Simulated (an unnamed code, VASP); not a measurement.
# Cross-check of V2CO2 between VASP and the unnamed code, part 3 of 3

Aim: how closely do two programs agree when they are given the same cell, functional and k mesh? The cell is taken from a series of runs on this material, whose earlier steps may have relaxed, scaled, displaced or heated it; both programs get it as it stands.

VASP 6.6.1 and the unnamed code.

So far: The starting structure; the unnamed code: zone-centre phonons, PBEsol; VASP: zone-centre phonons, PBEsol.

## Step 3: VASP: zone-centre phonons, PBEsol (continued)

Level of this step: PBEsol, no spin polarisation; plane waves and PAW (C, V_sv, O) (VASP).

Numbers of over 12 decimals in the logs are rounded to 6 here.

From OUTCAR (step 3):

```text
ion  position               nearest neighbor table
   1  0.000  0.000  0.307-   2 2.03   3 2.03   2 2.03   3 2.03   3 2.03   2 2.03
   2  0.333  0.667  0.343-   4 1.94   4 1.94   4 1.94   1 2.03   1 2.03   1 2.03   3 2.88   3 2.88
                             3 2.88
   3  0.667  0.333  0.271-   5 1.94   5 1.94   5 1.94   1 2.03   1 2.03   1 2.03   2 2.88   2 2.88
                             2 2.88
   4  0.667  0.333  0.374-   2 1.94   2 1.94   2 1.94
   5  0.333  0.667  0.240-   3 1.94   3 1.94   3 1.94

  LATTYP: Found a hexagonal cell.
 ALAT       =     2.8646122498
 C/A-ratio  =    11.3802487587

 Subroutine GETGRP returns: Found 12 space group operations
 (whereof  6 operations were pure point group operations)

The static configuration has the point symmetry C_3v.
 The point group associated with its full space group is D_3d.

 Found     37 irreducible k-points:

   k-points           NKPTS =     37   k-points in BZ     NKDIM =     37   number of bands    NBANDS=     27

   dimension x,y,z NGX =    24 NGY =   24 NGZ =  270
   dimension x,y,z NGXF=    48 NGYF=   48 NGZF=  540

   ENCUT  =  600.0 eV  44.10 Ry    6.64 a.u.   5.72  5.72 65.11*2*pi/ulx,y,z

   NELECT =      42.0000    total number of electrons

 k-points in reciprocal lattice and weights: Automatic mesh
   0.00000000  0.00000000  0.00000000       0.003
   0.05555556 -0.00000000  0.00000000       0.019
   0.11111111 -0.00000000  0.00000000       0.019
   0.16666667  0.00000000  0.00000000       0.019
   0.22222222  0.00000000  0.00000000       0.019
   0.27777778  0.00000000  0.00000000       0.019
   0.33333333  0.00000000  0.00000000       0.019
   0.38888889  0.00000000  0.00000000       0.019
   0.44444444  0.00000000  0.00000000       0.019
[...]
0.33333333  0.27777778  0.00000000       0.037
   0.33333333  0.33333333  0.00000000       0.006

 average (electrostatic) potential at core
       1 -58.5389       2 -85.1194       3 -85.1194       4 -79.4223       5 -79.4223

[...]
POSITION                                       TOTAL-FORCE (eV/Angst)
 -----------------------------------------------------------------------------------
      0.00000      0.00000     10.00000        -0.000000      0.000000      0.000000
     -0.00000      1.65388     11.17817        -0.000000      0.000000     -0.007992
      1.43231      0.82694      8.82183         0.000000      0.000000      0.007992
      1.43231      0.82694     12.19017         0.000000      0.000000      0.041608
     -0.00000      1.65388      7.80983        -0.000000      0.000000     -0.041608
 -----------------------------------------------------------------------------------
    total drift:                               -0.000000      0.000000     -0.000163

 Eigenvectors and eigenvalues of the dynamical matrix
 ----------------------------------------------------

   1 f  =   22.773176 THz   143.088086 2PiTHz  759.631391 cm-1    94.182247 meV
             X         Y         Z           dx          dy          dz
      0.000000  0.000000 10.000000    -0.000000   -0.000000   -0.957954
     -0.000000  1.653885 11.178168     0.000000    0.000000    0.176302
      1.432306  0.826942  8.821832     0.000000    0.000000    0.176302
      1.432306  0.826942 12.190167     0.000000   -0.000000    0.100399
     -0.000000  1.653885  7.809833     0.000000   -0.000000    0.100399

   2 f  =   19.647572 THz   123.449336 2PiTHz  655.372461 cm-1    81.255793 meV
             X         Y         Z           dx          dy          dz
      0.000000  0.000000 10.000000     0.957265   -0.000014   -0.000000
     -0.000000  1.653885 11.178168    -0.164828    0.000002    0.000000
      1.432306  0.826942  8.821832    -0.164828    0.000002    0.000000
      1.432306  0.826942 12.190167    -0.121054    0.000002   -0.000000
     -0.000000  1.653885  7.809833    -0.121054    0.000002    0.000000

   3 f  =   19.647572 THz   123.449336 2PiTHz  655.372461 cm-1    81.255793 meV
             X         Y         Z           dx          dy          dz
      0.000000  0.000000 10.000000    -0.000014   -0.957265    0.000000
     -0.000000  1.653885 11.178168     0.000002    0.164828   -0.000000
      1.432306  0.826942  8.821832     0.000002    0.164828   -0.000000
      1.432306  0.826942 12.190167     0.000002    0.121054    0.000000
     -0.000000  1.653885  7.809833     0.000002    0.121054    0.000000

   4 f  =   18.171830 THz   114.176975 2PiTHz  606.146999 cm-1    75.152616 meV
             X         Y         Z           dx          dy          dz
      0.000000  0.000000 10.000000    -0.000000   -0.000000   -0.001807
     -0.000000  1.653885 11.178168     0.000000    0.000000    0.346201
      1.432306  0.826942  8.821832     0.000000    0.000000    0.346201
      1.432306  0.826942 12.190167     0.000000   -0.000000   -0.616557
     -0.000000  1.653885  7.809833    -0.000000    0.000000   -0.616557

   5 f  =   17.893850 THz   112.430375 2PiTHz  596.874588 cm-1    74.002984 meV
             X         Y         Z           dx          dy          dz
      0.000000  0.000000 10.000000     0.000000    0.000000   -0.000000
     -0.000000  1.653885 11.178168    -0.000000   -0.000000   -0.357660
      1.432306  0.826942  8.821832    -0.000000   -0.000000    0.357660
      1.432306  0.826942 12.190167    -0.000000    0.000000    0.609983
     -0.000000  1.653885  7.809833     0.000000   -0.000000   -0.609983

   6 f  =   11.132428 THz    69.947108 2PiTHz  371.337825 cm-1    46.040002 meV
             X         Y         Z           dx          dy          dz
      0.000000  0.000000 10.000000    -0.033179   -0.000000   -0.000000
     -0.000000  1.653885 11.178168     0.353212    0.000002   -0.000000
      1.432306  0.826942  8.821832     0.353212    0.000002    0.000000
      1.432306  0.826942 12.190167    -0.612120   -0.000003    0.000000
     -0.000000  1.653885  7.809833    -0.612120   -0.000003    0.000000

   7 f  =   11.132428 THz    69.947108 2PiTHz  371.337825 cm-1    46.040002 meV
             X         Y         Z           dx          dy          dz
      0.000000  0.000000 10.000000     0.000000   -0.033179   -0.000000
     -0.000000  1.653885 11.178168    -0.000002    0.353212   -0.000000
      1.432306  0.826942  8.821832    -0.000002    0.353212    0.000000
      1.432306  0.826942 12.190167     0.000003   -0.612120    0.000000
     -0.000000  1.653885  7.809833     0.000003   -0.612120    0.000000

   8 f  =    9.789739 THz    61.510743 2PiTHz  326.550535 cm-1    40.487088 meV
             X         Y         Z           dx          dy          dz
      0.000000  0.000000 10.000000    -0.000000   -0.000000   -0.000000
     -0.000000  1.653885 11.178168    -0.020165    0.000000   -0.000000
      1.432306  0.826942  8.821832     0.020165   -0.000000    0.000000
      1.432306  0.826942 12.190167     0.706819   -0.000006   -0.000000
     -0.000000  1.653885  7.809833    -0.706819    0.000006    0.000000

   9 f  =    9.789739 THz    61.510743 2PiTHz  326.550535 cm-1    40.487088 meV
             X         Y         Z           dx          dy          dz
      0.000000  0.000000 10.000000     0.000000   -0.000000   -0.000000
     -0.000000  1.653885 11.178168    -0.000000   -0.020165   -0.000000
      1.432306  0.826942  8.821832     0.000000    0.020165    0.000000
      1.432306  0.826942 12.190167     0.000006    0.706819   -0.000000
     -0.000000  1.653885  7.809833    -0.000006   -0.706819    0.000000

  10 f  =    9.011283 THz    56.619559 2PiTHz  300.584035 cm-1    37.267654 meV
             X         Y         Z           dx          dy          dz
      0.000000  0.000000 10.000000    -0.000000   -0.000000   -0.000000
     -0.000000  1.653885 11.178168    -0.000000   -0.000000   -0.609983
      1.432306  0.826942  8.821832    -0.000000   -0.000000    0.609983
      1.432306  0.826942 12.190167    -0.000000   -0.000000   -0.357660
     -0.000000  1.653885  7.809833     0.000000    0.000000    0.357660

  11 f  =    3.297329 THz    20.717727 2PiTHz  109.987046 cm-1    13.636650 meV
             X         Y         Z           dx          dy          dz
      0.000000  0.000000 10.000000    -0.000000    0.000000    0.000000
     -0.000000  1.653885 11.178168    -0.706819   -0.000254    0.000000
      1.432306  0.826942  8.821832     0.706819    0.000254    0.000000
      1.432306  0.826942 12.190167    -0.020165   -0.000007    0.000000
     -0.000000  1.653885  7.809833     0.020165    0.000007    0.000000

  12 f  =    3.297329 THz    20.717727 2PiTHz  109.987046 cm-1    13.636650 meV
             X         Y         Z           dx          dy          dz
      0.000000  0.000000 10.000000    -0.000000   -0.000000   -0.000000
     -0.000000  1.653885 11.178168     0.000254   -0.706819   -0.000000
      1.432306  0.826942  8.821832    -0.000254    0.706819   -0.000000
      1.432306  0.826942 12.190167     0.000007   -0.020165   -0.000000
     -0.000000  1.653885  7.809833    -0.000007    0.020165   -0.000000

  13 f/i=    0.004757 THz     0.029886 2PiTHz    0.158661 cm-1     0.019671 meV
             X         Y         Z           dx          dy          dz
      0.000000  0.000000 10.000000    -0.000000   -0.000000   -0.286917
     -0.000000  1.653885 11.178168    -0.000000   -0.000000   -0.590815
      1.432306  0.826942  8.821832    -0.000000   -0.000000   -0.590815
      1.432306  0.826942 12.190167    -0.000000   -0.000000   -0.331326
     -0.000000  1.653885  7.809833    -0.000000   -0.000000   -0.331326

  14 f/i=    0.028307 THz     0.177860 2PiTHz    0.944228 cm-1     0.117069 meV
             X         Y         Z           dx          dy          dz
      0.000000  0.000000 10.000000    -0.285809    0.029276    0.000000
     -0.000000  1.653885 11.178168    -0.586906    0.060118    0.000000
      1.432306  0.826942  8.821832    -0.586906    0.060118    0.000000
      1.432306  0.826942 12.190167    -0.330917    0.033896    0.000000
     -0.000000  1.653885  7.809833    -0.330917    0.033896    0.000000

  15 f/i=    0.028307 THz     0.177860 2PiTHz    0.944228 cm-1     0.117069 meV
             X         Y         Z           dx          dy          dz
      0.000000  0.000000 10.000000     0.029276    0.285809   -0.000000
     -0.000000  1.653885 11.178168     0.060118    0.586906   -0.000000
      1.432306  0.826942  8.821832     0.060118    0.586906   -0.000000
      1.432306  0.826942 12.190167     0.033896    0.330917   -0.000000
     -0.000000  1.653885  7.809833     0.033896    0.330917   -0.000000

 ELASTIC MODULI CONTR FROM IONIC RELAXATION (kBar)
 Direction    XX          YY          ZZ          XY          YZ          ZX
 --------------------------------------------------------------------------------
 XX        -198.9974    -91.1258   -317.2450      0.0000    103.8255     -0.0000
 YY         -91.1258   -198.9974   -317.2450     -0.0000   -103.8255      0.0000
 ZZ        -317.2450   -317.2450   -825.6472      0.0000     -0.0000     -0.0000
 XY           0.0000     -0.0000      0.0000    -53.9358     -0.0000    122.1710
 YZ         103.8255   -103.8255     -0.0000     -0.0000   -386.8530      0.0000
 ZX          -0.0000      0.0000     -0.0000    122.1710      0.0000   -509.7672
 --------------------------------------------------------------------------------
```

This run has no spin polarisation, so a moment on V, if there is one, isn't seen.

## Step 4: Differences

Known differences besides the potentials themselves: the unnamed code cuts the interaction across the vacuum, VASP repeats the sheet without a dipole correction; the cutoff is 420 eV in the unnamed code and 600 eV in VASP; the unnamed code makes its cores anew for this functional, VASP keeps those of its PBE data sets. Total energies have different zeros and are not compared.

Both answers:

```csv
quantity,unnamed code,VASP,difference
optical mode 1 to 2 (cm⁻¹),105.5,110.0,-4.06 %
optical mode 3 (cm⁻¹),299.9,300.6,-0.23 %
optical mode 4 to 5 (cm⁻¹),324.6,326.6,-0.59 %
optical mode 6 to 7 (cm⁻¹),368.2,371.3,-0.83 %
optical mode 8 (cm⁻¹),596.9,596.9,+0.00 %
optical mode 9 (cm⁻¹),600.0,606.1,-1.02 %
optical mode 10 to 11 (cm⁻¹),655.1,655.4,-0.04 %
optical mode 12 (cm⁻¹),760.5,759.6,+0.11 %
```

Modes are paired by rising frequency, not by their patterns, so a pair may set unlike modes beside each other; they are those without the splitting of longitudinal modes. Where the cell holds vacuum, a pressure given here is an average over it and none of the material.

## Step 5: What came out

* r.m.s. difference of the optical zone-centre modes, each program's sorted by frequency (zone-centre phonons, PBEsol): 3.0 cm⁻¹
* difference in optical mode 1 to 2 (zone-centre phonons, PBEsol): -4.1 %

**Reading.** The r.m.s. difference of the optical zone-centre modes, each program's sorted by frequency is 3.0 cm⁻¹ (zone-centre phonons, PBEsol). Among the rows given in per cent, the largest difference of the zone-centre phonons, PBEsol pair is in optical mode 1 to 2, -4.1 %. Such differences can come from data sets, numerical settings and the points named under the comparisons, not from the functional's error against experiment.

Wall times of the underlying runs (DFPT phonons, PBEsol, V2CO2, 5 atoms, k-mesh 18×18×1), on shared hosts:

| program | cutoff | hardware | wall time |
| --- | --- | --- | --- |
| VASP | 600 eV | 2 MPI ranks of Intel Xeon Platinum 8259CL at 2.50GHz (Skylake/Cascade Lake) | not given |
| unnamed code | 420 eV | 4 threads of Arm Neoverse V1 | 4 min |

[Lines on the potential files, build, host, timing and source positions are cut from VASP's logs without a mark.]

[Logs are printed without paths, hosts, clocks, repeated set-up lines and the standing remarks that a program may print on its own settings, such as how far it seeks lower states.]

[Hosts, paths, dates, database ids (printed as entryN), source tags and the programs' standing remarks are cut or masked in the printed files.]

[VASP runs that did not converge can be left out without a line of their own.]
